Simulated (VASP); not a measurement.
Output of a VASP run:

**OSZICAR**
```
       N       E                     dE             d eps       ncg     rms          rms(c)
DAV:   1     0.398235492943E+02    0.39824E+02   -0.57138E+03   400   0.116E+03
DAV:   2    -0.545140650874E+01   -0.45275E+02   -0.42853E+02   516   0.193E+02
DAV:   3    -0.110086808247E+02   -0.55573E+01   -0.55437E+01   678   0.549E+01
DAV:   4    -0.112645123038E+02   -0.25583E+00   -0.25553E+00   616   0.121E+01
DAV:   5    -0.112673124193E+02   -0.28001E-02   -0.27998E-02   570   0.131E+00    0.281E+00
DAV:   6    -0.110913227524E+02    0.17599E+00   -0.30807E-01   436   0.255E+00    0.174E+00
DAV:   7    -0.110792393102E+02    0.12083E-01   -0.16261E-01   556   0.206E+00    0.704E-01
DAV:   8    -0.110886347952E+02   -0.93955E-02   -0.25153E-02   492   0.114E+00    0.177E-01
DAV:   9    -0.110890972371E+02   -0.46244E-03   -0.17936E-03   554   0.262E-01    0.911E-02
DAV:  10    -0.110895892949E+02   -0.49206E-03   -0.11410E-03   424   0.205E-01    0.353E-02
DAV:  11    -0.110895993940E+02   -0.10099E-04   -0.82734E-05   516   0.625E-02    0.248E-02
DAV:  12    -0.110896031542E+02   -0.37603E-05   -0.35949E-05   424   0.351E-02    0.182E-03
DAV:  13    -0.110896031349E+02    0.19290E-07   -0.44226E-07   582   0.576E-03
   1 F= -.11089603E+02 E0= -.11089603E+02  d E =-.911731E-27
```

### OUTCAR
```
------------------------ aborting loop because EDIFF is reached ----------------------------------------
  FORCE on cell =-STRESS in cart. coord.  units (eV):
  Direction    XX          YY          ZZ          XY          YZ          ZX
  --------------------------------------------------------------------------------------
  Total        0.2882596      0.2882596      0.2882596      0.0000000     -0.0000000      0.0000000
  in kB        8.8696525      8.8696525      8.8696525      0.0000000     -0.0000000      0.0000000
  external PRESSURE =       8.8696525 kB  Pullay stress =       0.0000000 kB
  volume of cell :       52.07
      direct lattice vectors                 reciprocal lattice vectors
     0.000000000  2.963825368  2.963825368    -0.168700898  0.168700898  0.168700898
     2.963825368  0.000000000  2.963825368     0.168700898 -0.168700898  0.168700898
     2.963825368  2.963825368  0.000000000     0.168700898  0.168700898 -0.168700898
 POSITION                                       TOTAL-FORCE (eV/Angst)
 -----------------------------------------------------------------------------------
      1.48191      1.48191      1.48191         0.000000      0.000000      0.000000
      4.44574      4.44574      4.44574        -0.000000     -0.000000     -0.000000
      0.00000      0.00000      0.00000         0.000000      0.000000      0.000000
 -----------------------------------------------------------------------------------
    total drift:                                0.000000     -0.000000      0.000000
  FREE ENERGIE OF THE ION-ELECTRON SYSTEM (eV)
  ---------------------------------------------------
  free  energy   TOTEN  =       -11.0896031349 eV

  energy  without entropy=      -11.0896031349  energy(sigma->0) =      -11.08960313
```
(Selected blocks of OUTCAR.)

### POSCAR
```
Li2Se
1
    0.0000000000     2.9638253675     2.9638253675
    2.9638253675     0.0000000000     2.9638253675
    2.9638253675     2.9638253675     0.0000000000
Li Se
2 1
Direct
  0.2500000000   0.2500000000   0.2500000000
  0.7500000000   0.7500000000   0.7500000000
  1.0000000000   0.0000000000   1.0000000000
```

Reconstruct the remaining input files.

This is not unique; one that fits is the input of the run itself, AM05 GGA, plane waves, VASP's PBE PAW potentials (set 64).

**INCAR**
```
LMAXMIX=4   # l cut-off of mixed one-centre charges
SYSTEM=Li2Se
NELM=100   # most electronic steps
LWAVE=F
GGA=AM
LCHARG=F
ALGO=Normal
PREC=Accurate
ENCUT=520
EDIFF=1E-7   # SCF stop (eV)
SIGMA=0.05
ISIF=2
ISMEAR=0   # Gaussian
LASPH=T   # aspherical one-centre terms
LREAL=F
```

### KPOINTS
```
Automatic mesh
0
Gamma
7 7 7
0 0 0
```

POTCAR, in this order: Li_sv Se (PBE.64 set). Program: vasp_std.

The compound is Li2Se in the antifluorite structure. This cell is one point of a volume scan, at 0.97 of the reference volume.
